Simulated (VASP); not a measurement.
VASP input:

**POSCAR**
```
SnS2
1
    1.8250000000    -3.1609930000     0.0000000000
    1.8250000000     3.1609930000     0.0000000000
    0.0000000000     0.0000000000     5.9000000000
Sn S
1 2
Direct
  0.0000000000   0.0000000000   0.0000000000
  0.3333330000   0.6666670000   0.2500000000
  0.6666670000   0.3333330000   0.7500000000
```

INCAR:
```
SYSTEM = SnS2
PREC = Accurate
ENCUT = 400
EDIFF = 1E-6
NELM = 100
ALGO = Normal
LREAL = .FALSE.
LASPH = .TRUE.
ISMEAR = 0
SIGMA = 0.05
GGA = PE
LMAXMIX = 4
LWAVE = .FALSE.
LCHARG = .FALSE.
ISIF = 2
```

File KPOINTS:
```
k-points along high-symmetry lines
5
Line-mode
Reciprocal
  0.000000   0.000000   0.000000 ! GAMMA
  0.500000  -0.000000   0.000000 ! M

  0.500000  -0.000000   0.000000 ! M
  0.333333   0.333333   0.000000 ! K

  0.333333   0.333333   0.000000 ! K
  0.000000   0.000000   0.000000 ! GAMMA

  0.000000   0.000000   0.000000 ! GAMMA
  0.000000   0.000000   0.500000 ! A

  0.000000   0.000000   0.500000 ! A
  0.500000  -0.000000   0.500000 ! L

  0.500000  -0.000000   0.500000 ! L
  0.333333   0.333333   0.500000 ! H

  0.333333   0.333333   0.500000 ! H
  0.000000   0.000000   0.500000 ! A

  0.500000  -0.000000   0.500000 ! L
  0.500000  -0.000000   0.000000 ! M

  0.333333   0.333333   0.500000 ! H
  0.333333   0.333333   0.000000 ! K
```

POTCAR, in this order: Sn_d S (PBE.64 set). Program: vasp_std.

What happens when VASP runs on this input?

There is a fault: a line-mode KPOINTS file was used for a self-consistent run. The run ends without an error. Against the sound run, the energy per atom (σ→0) goes up by 0.342 eV/atom; the pressure increases by 2.72 GPa.

File standard output:
```
 POSCAR found type information on POSCAR SnS
 POSCAR found :  2 types and       3 ions
 Reading from existing POTCAR
 Reading from existing POTCAR
 LDA part: xc-table for (Slater+PW92), standard interpolation
 POSCAR, INCAR and KPOINTS ok, starting setup
 WAVECAR not read
 entering main loop
       N       E                     dE             d eps       ncg     rms          rms(c)
DAV:   1     0.182787026027E+03    0.18279E+03   -0.11270E+04  1556   0.155E+03
DAV:   2     0.557121487232E+01   -0.17722E+03   -0.17417E+03  1735   0.367E+02
DAV:   3    -0.122086676365E+02   -0.17780E+02   -0.17130E+02  1934   0.113E+02
DAV:   4    -0.127379379148E+02   -0.52927E+00   -0.52858E+00  1926   0.210E+01
DAV:   5    -0.127537617469E+02   -0.15824E-01   -0.15818E-01  2328   0.341E+00    0.872E+00
DAV:   6    -0.121506966063E+02    0.60307E+00   -0.14927E+00  2229   0.134E+01    0.662E+00
DAV:   7    -0.121222093968E+02    0.28487E-01   -0.32647E-01  1893   0.390E+00    0.244E+00
DAV:   8    -0.121233100713E+02   -0.11007E-02   -0.29319E-02  2000   0.184E+00    0.756E-01
DAV:   9    -0.121240675170E+02   -0.75745E-03   -0.32323E-03  1828   0.466E-01    0.157E-01
DAV:  10    -0.121240514559E+02    0.16061E-04   -0.38754E-04  2116   0.167E-01    0.765E-02
DAV:  11    -0.121241312356E+02   -0.79780E-04   -0.11296E-04  1731   0.723E-02    0.278E-02
DAV:  12    -0.121241313666E+02   -0.13105E-06   -0.46961E-06  1980   0.177E-02
   1 F= -.12124131E+02 E0= -.12124131E+02  d E =-.573996E-15
```

### OUTCAR
```
------------------------ aborting loop because EDIFF is reached ----------------------------------------
  FORCE on cell =-STRESS in cart. coord.  units (eV):
  Direction    XX          YY          ZZ          XY          YZ          ZX
  --------------------------------------------------------------------------------------
  Total        3.1157195      3.1157200      1.2887085      0.0000000      0.0000000      0.0000000
  in kB       73.3331810     73.3331938     30.3317083      0.0000000      0.0000000      0.0000000
  external PRESSURE =      58.9993610 kB  Pullay stress =       0.0000000 kB
  volume of cell :       68.07
      direct lattice vectors                 reciprocal lattice vectors
     1.825000000 -3.160993000  0.000000000     0.273972603 -0.158178142  0.000000000
     1.825000000  3.160993000  0.000000000     0.273972603  0.158178142  0.000000000
     0.000000000  0.000000000  5.900000000     0.000000000  0.000000000  0.169491525
  FREE ENERGIE OF THE ION-ELECTRON SYSTEM (eV)
  ---------------------------------------------------
  free  energy   TOTEN  =       -12.1241313666 eV

  energy  without entropy=      -12.1241313666  energy(sigma->0) =      -12.12413137
```
(Selected blocks of OUTCAR.)

To mend it, correct KPOINTS.
**KPOINTS**
```
Automatic mesh
0
Gamma
6 6 4
0 0 0
```
The mended run (PBE GGA, plane waves, VASP's PBE PAW potentials (set 64)) converges, and its OSZICAR ends with
```
   1 F= -.13151204E+02 E0= -.13151204E+02  d E =-.400158E-13
```

The compound is SnS2 in the 1T layered structure. The cell was not relaxed at this level.
